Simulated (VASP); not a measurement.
A convergence study with VASP on HfO2 (fluorite): a few settings are varied, all else stays as given below, so the limit is that of these other settings.

```xyz
3
Lattice="0.0000 2.5400 2.5400 2.5400 0.0000 2.5400 2.5400 2.5400 0.0000" Properties=species:S:1:pos:R:3 pbc="T T T"
Hf     0.0000     0.0000     0.0000
O      1.2700     1.2700     1.2700
O      3.8100     3.8100     3.8100
```

Method: PBE GGA, VASP's PBE PAW potentials (set 64) (plane waves; VASP 6.6.1). The last row used: 700 eV cut-off, 14×14×14 Γ-centred mesh, second-order Methfessel-Paxton smearing of 0.40 eV, potentials Hf_pv O.

Unless said otherwise, spin-orbit coupling is left out, though it shifts the bands of the heavy elements here. Gaps are read on the run's mesh, which can miss a band edge.

```tsv
setting	E (eV/atom)	pressure (GPa)	gap on the mesh (eV)	irreducible k-points
ISMEAR = -1, SIGMA = 0.01, 4×4×4 mesh	-10.0866	-1.40	3.789	8
ISMEAR = -1, SIGMA = 0.1, 4×4×4 mesh	-10.0866	-1.40	3.789	8
ISMEAR = 0, SIGMA = 0.01, 4×4×4 mesh	-10.0866	-1.40	3.789	8
ISMEAR = 0, SIGMA = 0.2, 4×4×4 mesh	-10.0866	-1.40	3.789	8
ISMEAR = 1, SIGMA = 0.05, 4×4×4 mesh	-10.0866	-1.40	3.789	8
ISMEAR = 1, SIGMA = 0.2, 4×4×4 mesh	-10.0865	-1.41	3.789	8
ISMEAR = 2, SIGMA = 0.05, 4×4×4 mesh	-10.0866	-1.40	3.789	8
ISMEAR = 2, SIGMA = 0.2, 4×4×4 mesh	-10.0865	-1.40	3.789	8
ISMEAR = -1, SIGMA = 0.01, 8×8×8 mesh	-10.0870	-1.39	3.789	29
ISMEAR = -1, SIGMA = 0.2, 8×8×8 mesh	-10.0870	-1.39	3.789	29
ISMEAR = 0, SIGMA = 0.01, 8×8×8 mesh	-10.0870	-1.39	3.789	29
ISMEAR = 0, SIGMA = 0.4, 8×8×8 mesh	-10.0870	-1.39	3.789	29
ISMEAR = 1, SIGMA = 0.05, 8×8×8 mesh	-10.0870	-1.39	3.789	29
ISMEAR = 1, SIGMA = 0.4, 8×8×8 mesh	-10.0873	-1.42	3.791	29
ISMEAR = 2, SIGMA = 0.05, 8×8×8 mesh	-10.0870	-1.39	3.789	29
ISMEAR = 2, SIGMA = 0.4, 8×8×8 mesh	-10.0870	-1.40	3.789	29
ISMEAR = -1, SIGMA = 0.05, 14×14×14 mesh	-10.0870	-1.39	3.789	104
ISMEAR = -1, SIGMA = 0.2, 14×14×14 mesh	-10.0870	-1.39	3.789	104
ISMEAR = 0, SIGMA = 0.1, 14×14×14 mesh	-10.0870	-1.39	3.789	104
ISMEAR = 0, SIGMA = 0.4, 14×14×14 mesh	-10.0870	-1.39	3.789	104
ISMEAR = 1, SIGMA = 0.1, 14×14×14 mesh	-10.0870	-1.39	3.789	104
ISMEAR = 1, SIGMA = 0.4, 14×14×14 mesh	-10.0871	-1.41	3.790	104
ISMEAR = 2, SIGMA = 0.1, 14×14×14 mesh	-10.0870	-1.39	3.789	104
ISMEAR = 2, SIGMA = 0.4, 14×14×14 mesh	-10.0868	-1.39	3.789	104
```

HfO2 is an insulator, for which Methfessel-Paxton smearing (ISMEAR = 1 or 2) is ill suited: at a width of 0.4 eV it can shift energy and pressure slightly, while Gaussian smearing (ISMEAR = 0) of that width leaves them unchanged here.

Left out are rungs that failed or repeat a setting and relaxations that didn't move; long series are thinned to 24 rows.

The compound is HfO2 in the fluorite structure, the high-temperature cubic form, which is unstable at 0 K; the monoclinic form is the stable one. The cell was not relaxed at this level.
